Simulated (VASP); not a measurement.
These are LDA (Ceperley-Alder, Perdew-Zunger), VASP's LDA PAW potentials (set 64) (plane waves; VASP 6.6.1) values and carry that method's errors.

A VASP calculation is set up with these files.

### INCAR
```
SYSTEM = P
PREC = Accurate
ENCUT = 400
EDIFF = 1E-7
NELM = 100
ALGO = Normal
LREAL = .FALSE.
LASPH = .TRUE.
ISMEAR = 0
SIGMA = 0.05
LWAVE = .FALSE.
LCHARG = .FALSE.
LORBIT = 11
ICHARG = 11
```

### KPOINTS
```
k-points along high-symmetry lines
8
Line-mode
Reciprocal
  0.000000   0.000000   0.000000 ! GAMMA
 -0.500000   0.500000   0.000000 ! Y

 -0.500000   0.500000   0.000000 ! Y
 -0.274939   0.725061   0.000000 ! C_0

  0.274939   0.274939   0.000000 ! SIGMA_0
  0.000000   0.000000   0.000000 ! GAMMA

  0.000000   0.000000   0.000000 ! GAMMA
  0.000000   0.000000   0.500000 ! Z

  0.000000   0.000000   0.500000 ! Z
  0.274939   0.274939   0.500000 ! A_0

 -0.274939   0.725061   0.500000 ! E_0
 -0.500000   0.500000   0.500000 ! T

 -0.500000   0.500000   0.500000 ! T
 -0.500000   0.500000   0.000000 ! Y

  0.000000   0.000000   0.000000 ! GAMMA
  0.000000   0.500000   0.000000 ! S

  0.000000   0.500000   0.000000 ! S
  0.000000   0.500000   0.500000 ! R

  0.000000   0.500000   0.500000 ! R
  0.000000   0.000000   0.500000 ! Z

  0.000000   0.000000   0.500000 ! Z
 -0.500000   0.500000   0.500000 ! T
```

**POSCAR**
```
P
10.1190850
  0.1633937515  -0.4999999962   0.0000000000
  0.1633937515   0.4999999962   0.0000000000
  0.0000000000   0.0000000000   0.4088945130
P
4
Cartesian
  0.1633937515   0.3933344161   0.3795856833
  0.1633937515   0.1066655801   0.1751384268
  0.1633937515  -0.1066655801   0.2337560862
  0.1633937515  -0.3933344161   0.0293088297
```

POTCAR, in this order: P (LDA.64 set). Program: vasp_std. Read from the step before: CHGCAR.

Output

### OSZICAR
```
       N       E                     dE             d eps       ncg     rms          rms(c)
DAV:   1     0.520568353900E+02    0.52057E+02   -0.73875E+03  2464   0.988E+02
DAV:   2    -0.185126175592E+02   -0.70569E+02   -0.68041E+02  3298   0.163E+02
DAV:   3    -0.218027670761E+02   -0.32901E+01   -0.32611E+01  3318   0.371E+01
DAV:   4    -0.218504771095E+02   -0.47710E-01   -0.47673E-01  3040   0.497E+00
DAV:   5    -0.218513370028E+02   -0.85989E-03   -0.85973E-03  3386   0.600E-01
DAV:   6    -0.218513621299E+02   -0.25127E-04   -0.25126E-04  3154   0.904E-02
DAV:   7    -0.218513629355E+02   -0.80559E-06   -0.80590E-06  3466   0.134E-02
DAV:   8    -0.218513629677E+02   -0.32198E-07   -0.32341E-07  2626   0.228E-03
   1 F= -.21851363E+02 E0= -.21851316E+02  d E =-.930283E-04
```

OUTCAR:
```
 val. band max:        7.5182272271   @ k =  -0.4035   0.5965   0.0000

 cond. band min:       7.6608003163   @ k =  -0.4357   0.5643   0.0000



 k-point     1 :       0.0000    0.0000    0.0000
  band No.  band energies     occupation
      1      -8.5592      2.00000
      2      -5.1191      2.00000
      3      -1.5636      2.00000
      4       0.1115      2.00000
      5       2.3499      2.00000
      6       3.4295      2.00000
      7       3.4359      2.00000
      8       4.6369      2.00000
      9       4.8611      2.00000
     10       6.1433      2.00000
     11       8.5412      0.00000
     12       8.7333      0.00000
     13       9.3882      0.00000
     14      11.0364      0.00000

 k-point     2 :      -0.0714    0.0714    0.0000
  band No.  band energies     occupation
      1      -8.5444      2.00000
      2      -5.1683      2.00000
      3      -1.5552      2.00000
      4       0.1689      2.00000
      5       2.3806      2.00000
      6       3.3544      2.00000
      7       3.4166      2.00000
      8       4.5937      2.00000
      9       4.8912      2.00000
     10       6.2518      2.00000
     11       8.5992      0.00000
     12       8.6575      0.00000
     13       9.4665      0.00000
     14      11.0174      0.00000

 k-point     3 :      -0.1429    0.1429    0.0000
  band No.  band energies     occupation
      1      -8.5013      2.00000
      2      -5.3036      2.00000
      3      -1.5312      2.00000
      4       0.3284      2.00000
      5       2.4551      2.00000
      6       3.1648      2.00000
      7       3.3659      2.00000
      8       4.5038      2.00000
      9       4.9722      2.00000
     10       6.5397      2.00000
     11       8.5006      0.00000
     12       8.7202      0.00000
     13       9.6282      0.00000
     14      10.9672      0.00000

 k-point     4 :      -0.2143    0.2143    0.0000
  band No.  band energies     occupation
      1      -8.4347      2.00000
...
```

The "val. band max" and "cond. band min" above aren't the edges of a gap: both lie in band 11, which is mostly filled at the first k-point and nearly empty at the second. LDA at its own relaxed cell thus makes black phosphorus a metal, while the real crystal is a semiconductor.

The density is held fixed in this step, so its total energy and stress have no physical meaning.

The compound is P in the black structure. It was relaxed first, which changed the volume by -9 %.
